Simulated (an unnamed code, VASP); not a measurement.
# Hf6Ga5As5O12 (amorphous HfO2 against GaAs(110), 10.6 A): VASP beside the unnamed code, part 2 of 2

Aim: how closely do two programs agree when they are given the same cell, functional and k mesh? Of the first pair: The structure shown is the start of the unnamed-code relaxation below; VASP solves that cell, so the two are compared at the walk's first step.

VASP 6.6.1 and the unnamed code.

So far. Step 3 (VASP: single point, PBE, start cell, pair 1): The run ends at a pressure of 0.29 GPa, with forces up to 1.9 eV/Å.

### 5. The unnamed code: relaxation, PBE

This run makes the geometry at which the two programs are then compared. The cell compared in this pair holds 1979.59 Å³, against 1942.96 Å³ for the pair before.

The structure compared here is the end of the unnamed-code relaxation.

This is the run of step 2 again, met here at its other cell.

### 6. VASP: single point, PBE, cell relaxed in part, pair 2

The same cell, functional, mesh and smearing now go to VASP, with its own data sets.

Contents of INCAR:

```
SYSTEM = Hf6Ga5As5O12
PREC = Accurate
ENCUT = 600
EDIFF = 1E-06
NELM = 120
ISMEAR = -1
SIGMA = 0.025
LREAL = Auto
ALGO = Normal
GGA = PE
NBANDS = 528
LASPH = .TRUE.
LORBIT = 11
LWAVE = .FALSE.
LCHARG = .FALSE.
ISIF = 2
GGA_COMPAT = .FALSE.
EFERMI = MIDGAP
NCORE = 4
```

Contents of POSCAR:

```
Hf6Ga5As5O12
1.0
   11.4600000000      0.0000000000      0.0000000000
    0.0000000000      8.1034400000      0.0000000000
    0.0000000000      0.0000000000     21.3167120000
Ga As Hf O
20 20 24 48
Direct
    0.0044500000      0.9528900000      0.3403400000
    0.2830800000      0.7093200000      0.0516200000
    0.2391100000      0.1902600000      0.0382400000
    0.9943000000      0.9641100000      0.1543300000
    0.0027200000      0.4758900000      0.1268200000
    0.2530400000      0.2147600000      0.2289900000
    0.2566100000      0.7152100000      0.2347800000
    0.9951700000      0.4553200000      0.3160200000
    0.2683300000      0.6694900000      0.4216000000
    0.2481200000      0.1755600000      0.4172300000
    0.5086500000      0.9678900000      0.3306100000
    0.7344900000      0.7509500000      0.0588900000
    0.7349700000      0.2395600000      0.0401400000
    0.5112400000      0.9689200000      0.1285100000
    0.5106400000      0.4526900000      0.1467600000
    0.7608900000      0.2005900000      0.2292100000
    0.7469000000      0.7073300000      0.2414400000
    0.5133800000      0.4598300000      0.3382500000
    0.7346000000      0.7314900000      0.4235300000
    0.7432500000      0.2059700000      0.4181000000
    0.1425200000      0.9320600000      0.0734600000
    0.3993200000      0.7097600000      0.1460400000
    0.3766400000      0.2103500000      0.1318000000
    0.1302700000      0.9645000000      0.2465800000
    0.1275600000      0.4672700000      0.2233900000
    0.3772000000      0.2149000000      0.3268200000
    0.3902900000      0.7093700000      0.3289500000
    0.1414700000      0.4746300000      0.0340500000
    0.1309600000      0.9038400000      0.4447700000
    0.1259000000      0.4363300000      0.4075600000
[... 76 atom lines left out ...]
    0.6564800000      0.8287500000      0.6126500000
    0.8179800000      0.3238500000      0.9347200000
    0.3153300000      0.4615700000      0.9398500000
    0.6393700000      0.8573300000      0.7869800000
    0.7979700000      0.9737700000      0.7101400000
    0.8447300000      0.1726300000      0.4936900000
```

Contents of KPOINTS:

```
Automatic mesh
0
Gamma
1 1 1
0 0 0
```

Potentials, in the order of the species: Ga_d, As, Hf_pv and O (PBE family, release 64).

On the command line:

```sh
$ mpirun -np 16 vasp_gam
```

Output:

```text
[... set-up lines as in an earlier step ...]
 entering main loop
       N       E                     dE             d eps       ncg     rms          rms(c)
DAV:   1     0.202893344671E+05    0.20289E+05   -0.40859E+05  1080   0.259E+03
DAV:   2     0.466357296772E+04   -0.15626E+05   -0.14924E+05  1056   0.806E+02
DAV:   3    -0.246066954643E+03   -0.49096E+04   -0.46097E+04  1472   0.334E+02
DAV:   4    -0.966618818326E+03   -0.72055E+03   -0.70812E+03  1504   0.126E+02
[...]
DAV:  19    -0.863124782565E+03   -0.57097E-05   -0.47356E-05  1216   0.135E-02    0.591E-03
DAV:  20    -0.863124784001E+03   -0.14354E-05   -0.68844E-06  1168   0.733E-03    0.486E-03
DAV:  21    -0.863124784368E+03   -0.36755E-06   -0.13746E-06   784   0.329E-03
   1 F= -.86312478E+03 E0= -.86312373E+03  d E =-.211458E-02
```

Hardware: 16 MPI ranks of Intel Xeon Platinum 8488C (Sapphire Rapids), shared host.

Parts of OUTCAR (step 6):

```text
  FREE ENERGIE OF THE ION-ELECTRON SYSTEM (eV)
  ---------------------------------------------------
  free  energy   TOTEN  =      -863.1247843681 eV

  energy  without entropy=     -863.1226697836  energy(sigma->0) =     -863.12372708
```

The run ends at a pressure of -0.56 GPa, with forces up to 0.22 eV/Å.

### 7. Comparison

What differs besides the data sets and the points named for the pairs above, as far as they apply: the data sets hold 1472 valence electrons in the unnamed code (on its default PAW (the set named soft_2) files) and 888 in VASP; the cutoff is 420 eV in the unnamed code and 600 eV in VASP (PREC = Accurate, projectors in real space). Total energies have different zeros and are not compared.

The two programs side by side:

```tsv
quantity	unnamed code	VASP	difference
pressure (GPa)	0.52	-0.56	+1.08
gap on the k mesh (eV)	0.295	0.288	+0.007
```

Forces on 7 of the 112 atoms, those with the largest forces and the largest differences (eV/Å; atoms numbered as in POSCAR):

```tsv
atom	unnamed code x, y, z	VASP x, y, z
Hf46	0.000, 0.006, 0.009	-0.081, 0.024, -0.161
Hf53	-0.008, -0.011, 0.009	-0.136, -0.040, -0.133
Hf55	-0.013, -0.002, -0.005	-0.098, -0.103, -0.105
Hf57	-0.003, 0.004, 0.000	-0.110, -0.052, 0.187
O86	-0.004, 0.003, 0.004	-0.096, 0.001, 0.188
O93	0.002, -0.005, -0.009	0.045, -0.148, -0.134
O112	-0.001, -0.002, 0.000	0.057, -0.017, 0.167
```

The forces differ by 51 meV/Å r.m.s., where the r.m.s. force is 0.004 eV/Å in the unnamed code and 0.052 eV/Å in VASP: the atoms lie near their places of rest in the unnamed code, so a percentage would say little (all taken over all components). A gap on the mesh is an upper bound, since the band edges may lie between its points; neither run holds spin-orbit coupling, which can move the band edges of a compound of Hf.

### 8. What came out

- r.m.s. force difference (single point, PBE, start cell, pair 1): 13 % of the r.m.s. force
- r.m.s. force difference (single point, PBE, cell relaxed in part, pair 2): 51 meV/Å
- difference in pressure (single point, PBE, cell relaxed in part, pair 2): 1.1 GPa

In words: The r.m.s. force difference is 13 % of the r.m.s. force (single point, PBE, start cell, pair 1), beyond the 3 % picked in this series as the mark of a large difference. The data sets hold unlike numbers of valence electrons (1472 in the unnamed code and 888 in VASP), so part of the differences may come from the potentials. What causes the difference of the single point, PBE, start cell, pair 1 pair stays open here. By the marks of this series, far apart in the single point, PBE, cell relaxed in part, pair 2 pair: the r.m.s. force difference, 51 meV/Å and the difference in pressure, 1.1 GPa. What causes the difference of the single point, PBE, cell relaxed in part, pair 2 pair stays open here. Such differences can come from data sets, numerical settings and the points named under the comparisons, not from the functional's error against experiment.

[Lines on the potential files, build, host, timing and source positions are cut from VASP's logs without a mark.]

[Logs are printed without paths, hosts, clocks, repeated set-up lines and the standing remarks that a program may print on its own settings, such as how far it seeks lower states.]

[Hosts, paths, dates, database ids (printed as entryN), source tags and the programs' standing remarks are cut or masked in the printed files.]

[VASP runs that did not converge can be left out without a line of their own.]
